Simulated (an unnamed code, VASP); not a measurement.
# W8N (W(110)-c(2x2)-N, top site) in two plane-wave programs, part 2 of 2

Wanted: the spread between two codes on one cell, functional and k mesh. Of the first pair: The structure shown is the start of the unnamed-code relaxation below; VASP solves that cell, so the two are compared at the walk's first step.

VASP 6.6.1 and the unnamed code.

So far: Set-up; the unnamed code: relaxation, PBE with D3(BJ); VASP: single point, PBE with D3(BJ), start cell, pair 1.

## Step 4: Comparison

Known differences besides the potentials themselves: the data sets hold 117 valence electrons in the unnamed code (on its default PAW (the set named soft_2) files) and 53 in VASP; the cutoff is 420 eV in the unnamed code and 520 eV in VASP. Total energies have different zeros and are not compared.

Forces (eV/Å; atoms numbered as in POSCAR):

```
atom       unnamed x, y, z          VASP x, y, z
  W1   0.000, 0.000, 0.583   0.000, 0.000, 0.755
  W2   0.000, 0.000, 0.433   0.000, 0.000, 0.608
  W3  0.000, 0.000, -0.663  0.000, 0.000, -0.690
  W4  0.000, 0.000, -0.376  0.000, 0.000, -0.404
  W5   0.000, 0.000, 0.671   0.000, 0.000, 0.711
  W6  0.000, 0.000, -0.263  0.000, 0.000, -0.245
  W7   0.000, 0.000, 0.133  0.000, 0.000, -0.052
  W8   0.000, 0.000, 4.586   0.000, 0.000, 4.425
  N9  0.000, 0.000, -5.104  0.000, 0.000, -5.109
```

The forces differ by 68 meV/Å r.m.s., which is 5.1 % of the r.m.s. force of 1.331 eV/Å (both taken over all components). Where the cell holds vacuum, a pressure given here is an average over it and none of the material.

## Step 5: Other set-ups

Further runs change the set-up of one program: the unnamed code's method, potentials or start, or VASP's data sets, cutoff or form of LDA. The table gives that difference for each run.

```
                               run  r.m.s. force difference (meV/Å)
                          as above                               68
VASP with the data sets W_sv and N                               10
```

## Step 6: unnamed code: relaxation, PBE with D3(BJ)

This run makes the geometry at which the two programs are then compared.

The structure compared here is the end of the unnamed-code relaxation.

This is the run of step 2 again, met here at its other cell.

## Step 7: VASP: single point, PBE with D3(BJ), relaxed atoms in a fixed cell, pair 2

The same cell, functional, mesh and smearing now go to VASP, with its own data sets.

The input, INCAR:

```
SYSTEM = W8N
PREC = Accurate
ENCUT = 520
EDIFF = 1E-06
NELM = 120
ISMEAR = -1
SIGMA = 0.1
LREAL = .FALSE.
ALGO = Normal
GGA = PE
IVDW = 12
NBANDS = 35
LASPH = .TRUE.
LORBIT = 11
LWAVE = .FALSE.
LCHARG = .FALSE.
ISIF = 2
LDIPOL = .TRUE.
IDIPOL = 3
DIPOL = 0.5 0.5 0.476
LVHAR = .TRUE.
GGA_COMPAT = .FALSE.
NELMDL = -8
KPAR = 2
```

The input, POSCAR:

```
W8N
1.0
    4.4689148571      0.0000000000      0.0000000000
    0.0000000000      3.1600000000      0.0000000000
    0.0000000000      0.0000000000     26.0795153790
W N
8 1
Direct
    0.0000000000      0.0000000000      0.3259263018
    0.5000000000      0.5000000000      0.3259263018
    0.0000000000      0.5000000000      0.4116049425
    0.5000000000      0.0000000000      0.4116049425
    0.0000000000      0.0000000000      0.4993275079
    0.5000000000      0.5000000000      0.4952236046
    0.0000000000      0.5000000000      0.5826392964
    0.5000000000      0.0000000000      0.5855108961
    0.5000000000      0.0000000000      0.6529587632
```

The input, KPOINTS:

```
Automatic mesh
0
Gamma
6 9 1
0 0 0
```

Potentials, in the order of the species: W and N (PBE family, release 64).

Run with:

```sh
mpirun -np 2 vasp_std
```

Numbers of over 12 decimals in the logs are rounded to 6 here.

Output:

```text
[... set-up lines as in an earlier step ...]
 entering main loop
       N       E                     dE             d eps       ncg     rms          rms(c)
DAV:   1     0.298426437010E+03    0.29843E+03   -0.19743E+04  1400   0.119E+03
DAV:   2    -0.716768187174E+02   -0.37010E+03   -0.35456E+03  1995   0.268E+02
DAV:   3    -0.111784676861E+03   -0.40108E+02   -0.38658E+02  1776   0.844E+01
DAV:   4    -0.114335448743E+03   -0.25508E+01   -0.25011E+01  2264   0.194E+01
[...]
DAV:  44    -0.105823426784E+03   -0.15248E-05   -0.25548E-07   871   0.160E-03    0.954E-04
DAV:  45    -0.105823427815E+03   -0.10307E-05   -0.27613E-07   871   0.175E-03    0.704E-04
DAV:  46    -0.105823428139E+03   -0.32439E-06   -0.18600E-07   871   0.152E-03
   1 F= -.11001455E+03 E0= -.10991194E+03  d E =-.205214E+00
```

From OUTCAR (step 7):

```text
 Edisp (eV)   -4.19112

  Total      -8.46189    -9.03163    -3.75199     0.00000     0.00000     0.00000
  in kB     -36.81201   -39.29055   -16.32238     0.00000     0.00000     0.00000
  external pressure =      -30.81 kB  Pullay stress =        0.00 kB

 POSITION                                       TOTAL-FORCE (eV/Angst)
 -----------------------------------------------------------------------------------
      0.00000      0.00000      8.50000         0.000000      0.000000      0.877718
      2.23446      1.58000      8.50000         0.000000      0.000000      0.515853
      0.00000      1.58000     10.73446         0.000000      0.000000     -0.836555
      2.23446      0.00000     10.73446         0.000000      0.000000     -0.249537
      0.00000      0.00000     13.02222         0.000000      0.000000      0.086432
      2.23446      1.58000     12.91519         0.000000      0.000000     -0.096312
      0.00000      1.58000     15.19495         0.000000      0.000000     -0.198898
      2.23446      0.00000     15.26984         0.000000      0.000000     -0.556758
      2.23446      0.00000     17.02885         0.000000      0.000000      0.458058
 -----------------------------------------------------------------------------------
    total drift:                                0.000000      0.000000      0.000411

  FREE ENERGIE OF THE ION-ELECTRON SYSTEM (eV)
  ---------------------------------------------------
  free  energy   TOTEN  =      -110.0145512051 eV

  energy  without entropy=     -109.8093367364  energy(sigma->0) =     -109.91194397

[... 2 parts as in an earlier step ...]

[... 1 further part left out ...]
[key lines of the parts left out:]
E-fermi :  -1.0259
```

## Step 8: Side by side

What differs besides the data sets and the points named for the pairs above, as far as they apply: the data sets hold 117 valence electrons in the unnamed code (on its default PAW (the set named soft_2) files) and 53 in VASP. Total energies have different zeros and are not compared.

Compared:

```
                                   quantity  unnamed  VASP  difference
 work function, lower of the two faces (eV)    4.90  4.91       -0.01
work function, higher of the two faces (eV)    7.20  7.22       -0.02
```

Forces (eV/Å; atoms numbered as in POSCAR):

```
atom       unnamed x, y, z          VASP x, y, z
  W1   0.000, 0.000, 0.699   0.000, 0.000, 0.878
  W2   0.000, 0.000, 0.347   0.000, 0.000, 0.516
  W3  0.000, 0.000, -0.782  0.000, 0.000, -0.837
  W4  0.000, 0.000, -0.258  0.000, 0.000, -0.250
  W5  0.000, 0.000, -0.001   0.000, 0.000, 0.086
  W6   0.000, 0.000, 0.001  0.000, 0.000, -0.096
  W7  0.000, 0.000, -0.003  0.000, 0.000, -0.199
  W8  0.000, 0.000, -0.001  0.000, 0.000, -0.557
  N9  0.000, 0.000, -0.002   0.000, 0.000, 0.458
```

The forces differ by 154 meV/Å r.m.s., which is 51.9 % of the r.m.s. force of 0.297 eV/Å (both taken over all components). Where the cell holds vacuum, a pressure given here is an average over it and none of the material.

## Step 9: VASP: single point, PBE with D3(BJ), pair 3

A single point takes one fixed geometry, so differences don't come from the geometry; what else differs is listed under the comparison.

INCAR: that of step 7 with these lines changed.

```diff
@@ -6,3 +6,3 @@
 ISMEAR = -1
-SIGMA = 0.1
+SIGMA = 0.05
 LREAL = .FALSE.
```

POSCAR is that of step 7.

The input, KPOINTS:

```
Automatic mesh
0
Gamma
14 20 1
0 0 0
```

Run with:

```sh
mpirun -np 2 vasp_std
```

Output:

```text
[... set-up lines as in an earlier step ...]
 entering main loop
       N       E                     dE             d eps       ncg     rms          rms(c)
DAV:   1     0.299186155823E+03    0.29919E+03   -0.19856E+04  6160   0.119E+03
DAV:   2    -0.716757363898E+02   -0.37086E+03   -0.35588E+03  8832   0.270E+02
DAV:   3    -0.111574217740E+03   -0.39898E+02   -0.38553E+02  7469   0.848E+01
DAV:   4    -0.114287644211E+03   -0.27134E+01   -0.26682E+01 10160   0.200E+01
[...]
DAV:  42    -0.105748631011E+03   -0.65216E-05   -0.12454E-06  5087   0.366E-03    0.200E-03
DAV:  43    -0.105748633808E+03   -0.27973E-05   -0.55175E-07  3935   0.306E-03    0.134E-03
DAV:  44    -0.105748634633E+03   -0.82470E-06   -0.21676E-07  3863   0.216E-03
   1 F= -.10993976E+03 E0= -.10991455E+03  d E =-.504071E-01
```

Parts of OUTCAR (step 9):

```text
 Edisp (eV)   -4.19112

  Total      -8.61728    -9.14401    -3.64387     0.00000     0.00000     0.00000
  in kB     -37.48797   -39.77944   -15.85203     0.00000     0.00000     0.00000
  external pressure =      -31.04 kB  Pullay stress =        0.00 kB

 POSITION                                       TOTAL-FORCE (eV/Angst)
 -----------------------------------------------------------------------------------
      0.00000      0.00000      8.50000         0.000000      0.000000      0.920304
      2.23446      1.58000      8.50000         0.000000      0.000000      0.499015
      0.00000      1.58000     10.73446         0.000000      0.000000     -0.890373
      2.23446      0.00000     10.73446         0.000000      0.000000     -0.232300
      0.00000      0.00000     13.02222         0.000000      0.000000      0.051829
      2.23446      1.58000     12.91519         0.000000      0.000000     -0.096188
      0.00000      1.58000     15.19495         0.000000      0.000000     -0.070657
      2.23446      0.00000     15.26984         0.000000      0.000000     -0.666300
      2.23446      0.00000     17.02885         0.000000      0.000000      0.484670
 -----------------------------------------------------------------------------------
    total drift:                                0.000000      0.000000     -0.000222

  FREE ENERGIE OF THE ION-ELECTRON SYSTEM (eV)
  ---------------------------------------------------
  free  energy   TOTEN  =      -109.9397576989 eV

  energy  without entropy=     -109.8893506001  energy(sigma->0) =     -109.91455415

[... 1 part as in an earlier step ...]

[... 2 further parts left out ...]
[key lines of the parts left out:]
E-fermi :  -1.0360
```

## Step 10: unnamed code: single point, PBE with D3(BJ), pair 3

The same cell, functional, mesh and smearing now go to the unnamed code, which takes its cutoff from its data sets.

The cell is taken from a series of runs on this material, whose earlier steps may have relaxed, scaled, displaced or heated it; both programs get it as it stands.

The input, input.yaml:

```yaml
crystal:
  lattice:
    - [4.4689148571, 0.0, 0.0]
    - [0.0, 3.16, 0.0]
    - [0.0, 0.0, 26.079515379]
  atoms:
    - { symbol: W, position: [0.0, 0.0, 0.3259263018] }
    - { symbol: W, position: [0.5, 0.5, 0.3259263018] }
    - { symbol: W, position: [0.0, 0.5, 0.4116049425] }
    - { symbol: W, position: [0.5, 0.0, 0.4116049425] }
    - { symbol: W, position: [0.0, 0.0, 0.4993275079] }
    - { symbol: W, position: [0.5, 0.5, 0.4952236046] }
    - { symbol: W, position: [0.0, 0.5, 0.5826392964] }
    - { symbol: W, position: [0.5, 0.0, 0.5855108961] }
    - { symbol: "N", position: [0.5, 0.0, 0.6529587632] }
kpoints:
  mp_grid: { grid: [14, 20, 1] }
hamiltonian:
  xc: pbe
  dispersion: d3bj
scf:
  occupations: { method: fermi_dirac, width: 0.05 }
  convergence: { dr2_threshold: 1.0e-09 }
  n_extra_bands: 20
efield:
  axis: 3
  dipole_correction: true
  ramp_position: 0.97
  ramp_width: 0.06
output:
  band_densities:
    - { e_range: [-0.05, 0] }
    - { e_range: [-0.4, 0] }
    - { e_range: [-1.2, 0] }
    - { e_range: [0, 0.05] }
    - { e_range: [0, 0.4] }
    - { e_range: [0, 1.2] }
    - { e_range: [-2.0, -1.8] }
    - { e_range: [-1.8, -1.6] }
    - { e_range: [-1.6, -1.4] }
    - { e_range: [-1.4, -1.2] }
    - { e_range: [-1.2, -1.0] }
    - { e_range: [-1.0, -0.8] }
    - { e_range: [-0.8, -0.6] }
    - { e_range: [-0.6, -0.4] }
    - { e_range: [-0.4, -0.2] }
    - { e_range: [-0.2, 0.0] }
    - { e_range: [0.0, 0.2] }
    - { e_range: [0.2, 0.4] }
    - { e_range: [0.4, 0.6] }
    - { e_range: [0.6, 0.8] }
    - { e_range: [0.8, 1.0] }
    - { e_range: [1.0, 1.2] }
    - { e_range: [1.2, 1.4] }
    - { e_range: [1.4, 1.6] }
    - { e_range: [1.6, 1.8] }
    - { e_range: [1.8, 2.0] }
  band_residual_tolerance: 0.0001
  dos: { projected: true, e_range: [-5, 4] }
  write_potential: true
  write_density: true
  volumetric_format: npy
```

Run with:

```sh
dft run input.yaml --threads 2 --pin off --max-ram 3072MiB --backend cpu --events-out ev --progress --plain --runs-dir out
```

Output:

```text
[...]
Crystal: 9 atoms, lattice volume = 368.289 Å³
Basis set: ecut = 420 eV, 7195 PW (Γ)
Bands: 79, of which v1, the nominal top of the filled ones, is band 59 counted from 1 (58 counted from 0)
Symmetry: 4 space group operations
[...]
k-points: 88 of 280
[...]
e_range: [1.2, 1.4]                           1.550000             4.3e-5           0
  e_range: [1.4, 1.6]                           1.457143             3.6e-5           0
  e_range: [1.6, 1.8]                           1.942857             3.7e-5           0
  e_range: [1.8, 2]                             1.992857             3.4e-5           0
[key lines of the parts left out:]
SCF converged after 11 iterations
Free energy (F): -83460.103992 eV
Fermi energy:    4.078878 eV
Dipole field:    D = -0.087004 V/Å  (p = -0.177078 e·Å, saw-weighted, corrected)
Work function:   Φ+ = 7.1966 eV   Φ− = 4.9275 eV
```

The job ended after 6.5 min (2 threads of Arm Neoverse N1, shared host; peak memory 2.5 GiB).

## Step 11: Differences

What differs besides the data sets and the points named for the pairs above, as far as they apply: the data sets hold 117 valence electrons in the unnamed code (on its default PAW (the set named soft_2) files) and 53 in VASP. Total energies have different zeros and are not compared.

Both answers:

```
                                   quantity  unnamed  VASP  difference
 work function, lower of the two faces (eV)    4.93  4.94       -0.01
work function, higher of the two faces (eV)    7.20  7.22       -0.02
```

Where the cell holds vacuum, a pressure given here is an average over it and none of the material.

## Step 12: Results

```json
{
  "r.m.s. force difference (single point, PBE with D3(BJ), start cell, pair 1)": "5.1 % of the r.m.s. force",
  "r.m.s. force difference (single point, PBE with D3(BJ), relaxed atoms in a fixed cell, pair 2)": "52 % of the r.m.s. force",
  "difference in work function, higher of the two faces (single point, PBE with D3(BJ), pair 3)": "-0.023 eV"
}
```

The r.m.s. force difference is 52 % of the r.m.s. force (single point, PBE with D3(BJ), relaxed atoms in a fixed cell, pair 2), beyond the 3 % picked in this series as the mark of a large difference. The data sets hold unlike numbers of valence electrons (117 in the unnamed code and 53 in VASP), so part of the differences may come from the potentials. Single point, PBE with D3(BJ), start cell, pair 1, VASP with the data sets W_sv and N: r.m.s. force difference goes from 68 to 10 meV/Å. What causes the difference of the single point, PBE with D3(BJ), relaxed atoms in a fixed cell, pair 2 pair stays open here. Pairs 2 and 3 hold one cell, so they aren't independent. Such differences can come from data sets, numerical settings and the points named under the comparisons, not from the functional's error against experiment.

[Lines on the potential files, build, host, timing and source positions are cut from VASP's logs without a mark.]

[Logs are printed without paths, hosts, clocks, repeated set-up lines and the standing remarks that a program may print on its own settings, such as how far it seeks lower states.]

[Hosts, paths, dates, database ids (printed as entryN), source tags and the programs' standing remarks are cut or masked in the printed files.]

[VASP runs that did not converge can be left out without a line of their own.]
